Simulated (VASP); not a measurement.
```
CELL_PARAMETERS angstrom
      0.00000     2.23890     2.23890
      2.23890     0.00000     2.23890
      2.23890     2.23890     0.00000
ATOMIC_POSITIONS crystal
  Nb 0.00000 0.00000 0.00000
  N  0.50000 0.50000 0.50000
```

Computed with PBE GGA, VASP's PBE PAW potentials (set 64) (plane waves; VASP). Settings: 520 eV cut-off, 11×11×11 Γ-centred mesh, first-order Methfessel-Paxton smearing of 0.10 eV, potentials Nb_sv N.

Q: Give the stress tensor in GPa (positive for a compressed cell).

A: 
```
-11.26    0.00    0.00
  0.00  -11.26    0.00
  0.00    0.00  -11.26
```
The pressure is its mean diagonal, -11.26 GPa.

The compound is NbN in the rock salt structure, the cubic δ form, which competes with hexagonal ones. The cell was not relaxed at this level. VASP warned that the highest band is occupied, so more bands are needed.
